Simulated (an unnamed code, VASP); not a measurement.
# ZrN: VASP beside the unnamed code

Wanted: the spread between two codes on one cell, functional and k mesh. Of the first pair: The structure shown is the start of the unnamed-code relaxation below; VASP solves that cell, so the two are compared at the walk's first step.

Method: plane waves, with VASP 6.6.1 beside it; PBEsol, in the unnamed code.

### Step 1. The starting structure

The cell holds 4 atoms: 2 N and 2 Zr. Its edges and angles: a = 3.239 Å, b = 3.239 Å, c = 28.380 Å, α = 90.0°, β = 90.0°, γ = 90.0°. Vacuum lies along c. The height across the vacuum is the one that the program set for its solve, not the one typed.

Structure file:

```cif
data_structure
_symmetry_space_group_name_H-M 'P 1'
_symmetry_Int_Tables_number 1
_cell_length_a 3.2385
_cell_length_b 3.2385
_cell_length_c 28.3800
_cell_angle_alpha 90.000
_cell_angle_beta 90.000
_cell_angle_gamma 90.000
_cell_volume 297.66
loop_
_atom_site_label
_atom_site_type_symbol
_atom_site_fract_x
_atom_site_fract_y
_atom_site_fract_z
_atom_site_occupancy
N1 N 0.50000 0.50000 0.22903 1
N2 N 0.00000 0.00000 0.30973 1
Zr3 Zr 0.00000 0.00000 0.22903 1
Zr4 Zr 0.50000 0.50000 0.30973 1
```

### Step 2. The unnamed code: relaxation, PBEsol

The unnamed code runs on its default PAW (the set named soft_2) files.

The two programs are compared at the cell with which this relaxation starts, whose forces are those of its first step.

Input file input.yaml:

```yaml
crystal:
  lattice:
    - [2.29, 2.29, 0.0]
    - [-2.29, 2.29, 0.0]
    - [0.0, 0.0, 15.29]
  atoms:
    - { symbol: "N", position: [0.5, 0.5, 0.425114] }
    - { symbol: "N", position: [0.0, 0.0, 0.574886] }
    - { symbol: Zr, position: [0.0, 0.0, 0.425114] }
    - { symbol: Zr, position: [0.5, 0.5, 0.574886] }
  periodic: [true, true, false]
kpoints:
  mp_grid: { grid: [6, 6, 1] }
hamiltonian:
  xc: pbesol
scf:
  occupations: { method: gaussian, width: 0.1 }
output:
  forces: true
  stress: true
  eigenvalues: true
relax:
  adjacent_minimum: "off"
  f_tol: 0.05
  max_steps: 80
  cell: { stress_2d_tol: 0.02 }
```

The run is started by

```bash
dft run input.yaml --threads 8 --pin off --max-ram 14336MiB --backend cpu --events-out ev --progress --plain --runs-dir out
```

Numbers of over 12 decimals in the logs are rounded to 6 here.

Output:

```text
Warning: crystal.periodic: the lattice vector that does not repeat stood 0.000° off the slab's normal, 15.290 Å along it as the deck builds it. The run solves the slab on a vector along the normal, 28.380 Å long, with every atom where it was (on the deck's vector they left 13.00 Å outside them, and the widest stretch free of ions among them is 2.29 Å). A fractional position that the run reports is one of the run's ce [...]
The last accepted step is kept in <dir> (removed where the run ends without a failure and the disk answers)
crystal.periodic: the lattice vector that does not repeat stood 0.000° off the slab's normal, 15.290 Å along it as the deck builds it. The run solves the slab on a vector along the normal, 28.380 Å long, with every atom where it was (on the deck's vector they left 13.00 Å outside them, and the widest stretch free of ions among them is 2.29 Å). A fractional position that the run reports is one of the run's cell, which [...]
Engine: dft, aarch64-unknown-linux-gnu
Pseudopotentials: kind: paw
Pseudopotential: N, paw, valence charge 5, recommended cutoff 420 eV (normal), N.paw
Pseudopotential: Zr, paw, valence charge 12, recommended cutoff 420 eV (normal), Zr.paw
Functional definition: PBEsol
  exchange = pbesol_x
  correlation = pbesol_c
Crystal: 4 atoms, lattice volume = 297.655 Å³
Basis set: ecut = 420 eV, 5871 PW (Γ), exchange–correlation on 48×48×384 points (8 copies of the dense FFT grid, shifted against one another)
Bands: 21, of which v1, the nominal top of the filled ones, is band 17 counted from 1 (16 counted from 0)
Symmetry: 16 space group operations
Space group: P4/nmm (ITA 129), of the structure as read, at distance tolerance 6.7e-5 Å
k-points: 10 of 36
Non-local potential: N, projectors of the file, l = 0: 2, l = 1: 2, l = 2: 1
Non-local potential: Zr, projectors of the file, l = 0: 3, l = 1: 2, l = 2: 2, l = 3: 2
PAW form: soft (Blöchl's): semilocal exchange-correlation on the pseudo side does not see the compensation charge
PAW frozen core: N, regenerated for the run's functional, and the local potential with it (the file was generated under x = pbe(κ = 0.804, μ = 0.219515), c = pbe(β = 0.066725))
PAW frozen core: Zr, regenerated for the run's functional, and the local potential with it (the file was generated under x = pbe(κ = 0.804, μ = 0.219515), c = pbe(β = 0.066725))
PAW one-centre angular grid: N, 110 points (default); XC on 64 Gauss nodes
PAW one-centre angular grid: Zr, 590 points (default); XC on 64 Gauss nodes
Initial density: superposition of atomic densities (neutral atoms: chi_scale 0, normalization atom), corrected by the library's trained network
Initial wavefunctions: pseudopotential atomic-orbital guess
Functional: x = pbesol(κ = 0.804, μ = 0.123457), c = pbesol(β = 0.046)
[...]
SCF iter   4: F=—  HF=-9019.930241 eV  |F-HF|=—  |Δ(HF+E_count)|=   1.50e-4  Δρ=3.05e-6  dr2=2.55e-8  ethr=2.32e-9  ⟨swp⟩=3.0  Hψ=374  notcnv=0
SCF iter   5: F=—  HF=-9019.930241 eV  |F-HF|=—  |Δ(HF+E_count)|=   4.96e-9  Δρ=4.91e-7  dr2=6.25e-10  ethr=7.49e-11  ⟨swp⟩=3.4  Hψ=466  notcnv=0
SCF iter   6: F=—  HF=-9019.930241 eV  |F-HF|=—  |Δ(HF+E_count)|=   1.98e-9  Δρ=7.59e-8  dr2=7.30e-11  ethr=1.84e-12  ⟨swp⟩=3.7  Hψ=526  notcnv=0
SCF iter   7: F=—  HF=-9019.930241 eV  |F-HF|=—  |Δ(HF+E_count)|=  3.64e-11  Δρ=2.63e-8  dr2=1.44e-11  ethr=1.00e-12  ⟨swp⟩=1.5  Hψ=216  notcnv=0
SCF iter   8: F=—  HF=-9019.930241 eV  |F-HF|=—  |Δ(HF+E_count)|=  9.09e-12  Δρ=3.86e-8  dr2=4.91e-12  ethr=1.00e-12  ⟨swp⟩=13.4  Hψ=1644  notcnv=0
SCF iter   9: F=-9019.930241 eV  HF=-9019.930241 eV  |F-HF|=2.00e-11  |Δ(HF+E_count)|=  1.09e-11  Δρ=6.85e-9  dr2=1.35e-13  ethr=1.00e-12  ⟨swp⟩=7.9  Hψ=1135  notcnv=0
SCF 11 converged in 9 iterations: F = -9019.930241 eV  dr2 = 1.35e-13
relax step  11: F+E_penalty+E_count = -9019.93024142 eV  Δ(F+E_penalty+E_count) = +5.465e-3 eV  max|allowed force component| = 3.212e-4 eV/Å  Δτ_max = 0.0000 Å  P = -0.103 N/m  Ω = 278.092 Å³  fix = [c, alpha, beta]  reactions: c +0.000 N/m  stress off target by 1.03e-1 N/m on what of the cell is left free  SCF on the basis re-selected at this cell (its energy is not comparable with the rows above)  (9 SCF iters)
[...]
relax step  12: F+E_penalty+E_count = -9019.93033300 eV  Δ(F+E_penalty+E_count) = -9.158e-5 eV  max|allowed force component| = 1.872e-3 eV/Å  Δτ_max = 0.0004 Å  P = +0.017 N/m  Ω = 277.913 Å³  energy of the carried Pulay correction = +7.506e-5 eV  fix = [c, alpha, beta]  reactions: c +0.000 N/m  (6 SCF iters, dr2 threshold 1.75e-8 eV, accepted)
[...]
relax step  13: F+E_penalty+E_count = -9019.93026204 eV  Δ(F+E_penalty+E_count) = +7.096e-5 eV  max|allowed force component| = 1.867e-3 eV/Å  Δτ_max = 0.0000 Å  P = +0.016 N/m  Ω = 277.913 Å³  fix = [c, alpha, beta]  reactions: c +0.000 N/m  stress off target by 1.65e-2 N/m on what of the cell is left free  SCF on the basis re-selected at this cell (its energy is not comparable with the rows above)  (7 SCF iters)
basis re-selected at this cell: Δ(F+E_penalty+E_count) = +7.096e-5 eV, ΔP = -0.001 N/m vs the last step (what re-selecting the basis moved, of the pressure what is left beyond the Pulay correction that the steps carried, after the strain that the cell walked since its last selection, with what the two solves' SCF thresholds leave and, on support functions, any second-order correction that the steps lacked; it is no m [...]
SCF converged after 7 iterations
Free energy (F): -9019.930262 eV
Harris-Foulkes:  -9019.930262 eV  (|F-HF|=3.64e-12)
Internal energy: -9019.919757 eV  (E = F + TS)
E sigma→0 (E₀):  -9019.925010 eV
Entropy (-TS):   -0.010505 eV (-2.626 meV/atom)
Fermi energy:    -2.734908 eV
--- Per-component energies (eV) ---
  E_band       = -735.211488
  E_kinetic    = 933.391981
  E_local      = -62186.521776  (includes V_loc(G=0)·N_el)
  E_nonlocal   = 251.181297
  E_hartree    = 30501.745675
  E_xc         = -443.337696
  E_vxc        = -537.136899  (∫ρ·V_xc dr)
  E_paw        = -6043.793014  (= ΣΔE_a)
  E_vpaw       = -199.617604  (= ΣTr[D̂ρ^β])
  E_aug_tail   = 0.000225  (compensation charges beyond the density's cutoff)
  E_ewald      = 27967.025911
  E_core_change = 0.387639  (= ΣΔE_core)
  E_smearing   = -0.010505  (= −TS)
  E_closure    = -0.000000  (closes the sum)
  Σ components = -9019.930262   (vs F -9019.930262, Δ=0.00e0)
--- Forces (eV/Å), atoms counted from 1 ---
  atom   1  N      0.00000000     0.00000000    -0.00026202
  atom   2  N      0.00000000     0.00000000     0.00026202
  atom   3  Zr     0.00000000     0.00000000     0.00186735
  atom   4  Zr     0.00000000     0.00000000    -0.00186735
  max |Σ_I F_I| component: 4.04e-28 eV/Å
--- 2D stress c σ (N/m, compression-positive) ---
        0.016474       0.000000       0.000000
        0.000000       0.016474       0.000000
        0.000000       0.000000       0.000000
  P = ½ c Tr σ = 0.0165 N/m
--- Band table (eV; the first three rows and the last of 10) ---
  k-point 0: bands = [... 13 lower, -5.2698, -5.2698, -5.1443, -5.1443, -3.9375, -3.0531, -1.9206, -1.9206]
  k-point 1: bands = [... 13 lower, -6.5335, -6.3290, -6.1459, -4.0053, -2.7509, -2.6571, -1.9974, -1.6684]
  k-point 2: bands = [... 13 lower, -7.5960, -7.5257, -7.3461, -1.9622, -1.8822, -1.3260, -0.9666, -0.3265]
  k-point 9: bands = [... 13 lower, -6.2524, -6.2386, -6.2386, -5.0062, -5.0062, 0.1559, 0.1559, 0.5822]
--- Relaxed structure (11 steps of the walk, 10 accepted, 2 SCFs on fresh bases) ---
  F+E_penalty+E_count = -9019.93026204 eV   max|allowed force component| = 1.867e-3 eV/Å   (the final SCF, on the basis selected at the relaxed cell)
  cell:  # Å, volume = 277.9126 Å³
    - [2.212752, 2.212752, 0.0]
    - [-2.212752, 2.212752, 0.0]
    - [0.0, 0.0, 28.38002776]
  atoms:
    - { symbol: N, position: [0.500000, 0.500000, 0.225755] }
    - { symbol: N, position: [0, 0, 0.313004] }
    - { symbol: Zr, position: [0, 0, 0.231725] }
    - { symbol: Zr, position: [0.500000, 0.500000, 0.307035] }
```

The job ended after 14 s (8 threads of Arm Neoverse V1, shared host; peak memory 0.67 GiB).

The column dr2 measures how far the density is from self-consistency, as an energy; F and HF (Harris–Foulkes) agree once it is small.

### Step 3. VASP: single point, PBEsol, start cell, pair 1

The same cell, functional, mesh and smearing now go to VASP, with its own data sets.

Lines of VASP's logs that name or quote its potential files are left out.

Input file INCAR:

```
SYSTEM = ZrN
PREC = Accurate
ENCUT = 520
EDIFF = 1E-06
NELM = 120
ISMEAR = 0
SIGMA = 0.1
LREAL = .FALSE.
ALGO = Normal
GGA = PS
NBANDS = 23
LASPH = .TRUE.
LORBIT = 11
LWAVE = .FALSE.
LCHARG = .FALSE.
ISIF = 2
LDIPOL = .TRUE.
IDIPOL = 3
DIPOL = 0.5 0.5 0.269
LVHAR = .TRUE.
GGA_COMPAT = .FALSE.
NELMDL = -8
KPAR = 2
```

Input file POSCAR:

```
ZrN
1.0
    2.2900000000      2.2900000000      0.0000000000
   -2.2900000000      2.2900000000      0.0000000000
    0.0000000000      0.0000000000     28.3800280000
N Zr
2 2
Direct
    0.5000000000      0.5000000000      0.2290340587
    0.0000000000      0.0000000000      0.3097250996
    0.0000000000      0.0000000000      0.2290340587
    0.5000000000      0.5000000000      0.3097250996
```

Input file KPOINTS:

```
Automatic mesh
0
Gamma
6 6 1
0 0 0
```

The projector-augmented-wave data sets are N and Zr_sv (PBE family, release 64).

The run is started by

```bash
mpirun -np 2 vasp_std
```

Output:

```text
[banner, memory and clock lines left out]
running    2 mpi-ranks, on    1 nodes
 distrk:  each k-point on    1 cores,    2 groups
 distr:  one band on    1 cores,    1 groups

 POSCAR found type information on POSCAR N Zr
 POSCAR found :  2 types and       4 ions
|                                                                             |
|               ----> ADVICE to this user running VASP <----                  |
|                                                                             |
|     You enforced a specific xc type in the INCAR file but a different       |
|     [... a line on the potential file left out ...]
|     I HOPE YOU KNOW WHAT YOU ARE DOING!                                     |
|                                                                             |

 LDA part: xc-table for (Slater+PW92), standard interpolation
 POSCAR, INCAR and KPOINTS ok, starting setup
 FFT: planning ... GRIDC
 FFT: planning ... GRID_SOFT
 FFT: planning ... GRID
 WAVECAR not read
 entering main loop
       N       E                     dE             d eps       ncg     rms          rms(c)
DAV:   1     0.312877321935E+03    0.31288E+03   -0.16111E+04   580   0.117E+03
DAV:   2    -0.539219325631E+01   -0.31827E+03   -0.30423E+03   613   0.316E+02
DAV:   3    -0.468215946027E+02   -0.41429E+02   -0.40843E+02   760   0.983E+01
DAV:   4    -0.493389328010E+02   -0.25173E+01   -0.25109E+01   652   0.249E+01
DAV:   5    -0.494397659522E+02   -0.10083E+00   -0.10081E+00   689   0.425E+00
DAV:   6    -0.494419483292E+02   -0.21824E-02   -0.21822E-02   659   0.699E-01
DAV:   7    -0.494419923181E+02   -0.43989E-04   -0.43988E-04   682   0.922E-02
DAV:   8    -0.494419932540E+02   -0.93585E-06   -0.93576E-06   659   0.146E-02    0.276E+01
DAV:   9    -0.414404149442E+02    0.80016E+01   -0.46031E+01   545   0.367E+01    0.113E+01
DAV:  10    -0.409419333867E+02    0.49848E+00   -0.50235E+00   653   0.114E+01    0.681E+00
DAV:  11    -0.407454615271E+02    0.19647E+00   -0.11416E+00   617   0.491E+00    0.116E+00
DAV:  12    -0.407395247276E+02    0.59368E-02   -0.12986E-01   582   0.212E+00    0.662E-01
DAV:  13    -0.407372162985E+02    0.23084E-02   -0.98667E-03   632   0.778E-01    0.288E-01
DAV:  14    -0.407357475261E+02    0.14688E-02   -0.44095E-03   579   0.333E-01    0.805E-02
[...]
DAV:  20    -0.407407738379E+02   -0.19228E-03   -0.49890E-05   502   0.186E-02    0.447E-03
DAV:  21    -0.407407828714E+02   -0.90335E-05   -0.14220E-06   448   0.400E-03    0.214E-03
DAV:  22    -0.407408204490E+02   -0.37578E-04   -0.39982E-06   422   0.534E-03    0.185E-03
DAV:  23    -0.407408297535E+02   -0.93045E-05   -0.48563E-07   391   0.300E-03    0.112E-03
DAV:  24    -0.407408434064E+02   -0.13653E-04   -0.81627E-07   405   0.181E-03    0.397E-04
DAV:  25    -0.407408461380E+02   -0.27316E-05   -0.72308E-08   391   0.109E-03    0.227E-04
DAV:  26    -0.407408480879E+02   -0.19499E-05   -0.64167E-08   384   0.546E-04    0.106E-04
DAV:  27    -0.407408485709E+02   -0.48305E-06   -0.18355E-08   377   0.303E-04
   1 F= -.40740849E+02 E0= -.40730801E+02  d E =-.200953E-01
```

OUTCAR, selected parts (step 3):

```text
ion  position               nearest neighbor table
   1  0.500  0.500  0.229-   3 2.29   3 2.29   3 2.29   3 2.29   4 2.29
   2  0.000  0.000  0.310-   4 2.29   4 2.29   4 2.29   4 2.29   3 2.29
   3  0.000  0.000  0.229-   1 2.29   1 2.29   1 2.29   1 2.29   2 2.29   4 3.24   4 3.24   4 3.24
                             4 3.24
   4  0.500  0.500  0.310-   2 2.29   2 2.29   2 2.29   2 2.29   1 2.29   3 3.24   3 3.24   3 3.24
                             3 3.24

  LATTYP: Found a simple tetragonal cell.
 ALAT       =     3.2385490578
 C/A-ratio  =     8.7631922485

 Subroutine GETGRP returns: Found 16 space group operations
 (whereof  8 operations were pure point group operations)

The static configuration has the point symmetry C_4v.
 The point group associated with its full space group is D_4h.

 Found     10 irreducible k-points:

   k-points           NKPTS =     10   k-points in BZ     NKDIM =     10   number of bands    NBANDS=     23

   dimension x,y,z NGX =    24 NGY =   24 NGZ =  216
   dimension x,y,z NGXF=    48 NGYF=   48 NGZF=  432

   ENCUT  =  520.0 eV  38.22 Ry    6.18 a.u.   6.02  6.02 52.77*2*pi/ulx,y,z

   NELECT =      34.0000    total number of electrons

 k-points in reciprocal lattice and weights: Automatic mesh
   0.00000000  0.00000000  0.00000000       0.028
   0.16666667  0.00000000  0.00000000       0.111
   0.33333333  0.00000000  0.00000000       0.111
   0.50000000  0.00000000  0.00000000       0.056
   0.16666667  0.16666667  0.00000000       0.111
   0.33333333  0.16666667  0.00000000       0.222
   0.50000000  0.16666667  0.00000000       0.111
   0.33333333  0.33333333  0.00000000       0.111
   0.50000000  0.33333333  0.00000000       0.111
   0.50000000  0.50000000  0.00000000       0.028

 dipolmoment           0.000000      0.000000      0.000001 electrons x Angstroem

 average (electrostatic) potential at core
       1 -69.7399       2 -69.7399       3 -84.6815       4 -84.6815

 E-fermi :  -0.5294

 k-point     1 :       0.0000    0.0000    0.0000
  band No.  band energies     occupation
    ...
     15      -3.1620      2.00000
     16      -2.8542      2.00000
     17      -2.8542      2.00000
     18      -1.6161      2.00000
     19      -0.9880      2.00000
     20       0.6172      0.00000
     21       0.6172      0.00000
     22       0.7125      0.00000
     23       1.6334      0.00000

 k-point     2 :       0.1667    0.0000    0.0000
  band No.  band energies     occupation
    ...
     15      -4.0211      2.00000
     16      -3.8382      2.00000
     17      -1.6170      2.00000
     18      -0.6939      1.97996
     19      -0.5027      0.70573
     20       0.3851      0.00000
     21       0.7350      0.00000
     22       1.1697      0.00000
     23       2.5451      0.00000

 k-point     3 :       0.3333    0.0000    0.0000
  band No.  band energies     occupation
    ...
     12      -6.2102      2.00000
     13      -5.1171      2.00000
     14      -5.0875      2.00000
     15      -5.0778      2.00000
     16      -4.8197      2.00000
     17       0.1021      0.00000
     18       0.5512      0.00000
     19       0.6527      0.00000
     20       1.2413      0.00000
     21       1.5063      0.00000
    ...

  Total       -7.2229699     -7.2229699     -3.7136616      0.0000000      0.0000000      0.0000000
  in kB      -38.8787779    -38.8787779    -19.9893713      0.0000000      0.0000000      0.0000000
  external PRESSURE =     -32.5823090 kB  Pullay stress =       0.0000000 kB

  energy-cutoff  :      520.00
  volume of cell :      297.66
      direct lattice vectors                 reciprocal lattice vectors
     2.290000000  2.290000000  0.000000000     0.218340611  0.218340611  0.000000000
    -2.290000000  2.290000000  0.000000000    -0.218340611  0.218340611  0.000000000
     0.000000000  0.000000000 28.380028000     0.000000000  0.000000000  0.035236047

 POSITION                                       TOTAL-FORCE (eV/Angst)
 -----------------------------------------------------------------------------------
      0.00000      2.29000      6.49999        -0.000000     -0.000000      0.210612
      0.00000      0.00000      8.79001         0.000000      0.000000     -0.210612
      0.00000      0.00000      6.49999         0.000000     -0.000000      1.391675
      0.00000      2.29000      8.79001        -0.000000      0.000000     -1.391675
 -----------------------------------------------------------------------------------
    total drift:                                0.000000      0.000000      0.000012

  FREE ENERGIE OF THE ION-ELECTRON SYSTEM (eV)
  ---------------------------------------------------
  free  energy   TOTEN  =       -40.7408485709 eV

  energy  without entropy=      -40.7207532686  energy(sigma->0) =      -40.73080092

 vacuum level on the upper side and lower side of the slab         2.444         2.444

 total charge
# of ion       s       p       d       tot
------------------------------------------
    1        1.243   2.398   0.000   3.640
    2        1.243   2.398   0.000   3.640
    3        2.157   6.003   1.630   9.790
    4        2.157   6.003   1.630   9.790
--------------------------------------------------
tot          6.800  16.801   3.260  26.861

[... 3 further parts left out ...]
```

The run ends at a pressure of -3.26 GPa, with forces up to 1.4 eV/Å.

### Step 4. Differences

Known differences besides the potentials themselves: the unnamed code cuts the interaction across the vacuum, VASP repeats the sheet with a dipole correction (LDIPOL); the cutoff is 420 eV in the unnamed code and 520 eV in VASP; the unnamed code makes its cores anew for this functional, VASP keeps those of its PBE data sets. Total energies have different zeros and are not compared.

Forces (eV/Å; atoms numbered as in POSCAR):

```tsv
atom	unnamed code x, y, z	VASP x, y, z
N1	0.000, 0.000, 0.221	0.000, 0.000, 0.211
N2	0.000, 0.000, -0.221	0.000, 0.000, -0.211
Zr3	0.000, 0.000, 1.408	0.000, 0.000, 1.392
Zr4	0.000, 0.000, -1.408	0.000, 0.000, -1.392
```

The forces differ by 7.8 meV/Å r.m.s., which is 1.4 % of the r.m.s. force of 0.575 eV/Å (both taken over all components). Where the cell holds vacuum, a pressure given here is an average over it and none of the material.

### Step 5. The unnamed code: relaxation, PBEsol

This run makes the geometry at which the two programs are then compared.

The structure compared here is the end of the unnamed-code relaxation.

This is the run of step 2 again, met here at its other cell.

(Continued in part 2 of 2.)

[Lines on the potential files, build, host, timing and source positions are cut from VASP's logs without a mark.]

[Logs are printed without paths, hosts, clocks, repeated set-up lines and the standing remarks that a program may print on its own settings, such as how far it seeks lower states.]

[Hosts, paths, dates, database ids (printed as entryN), source tags and the programs' standing remarks are cut or masked in the printed files.]

[VASP runs that did not converge can be left out without a line of their own.]
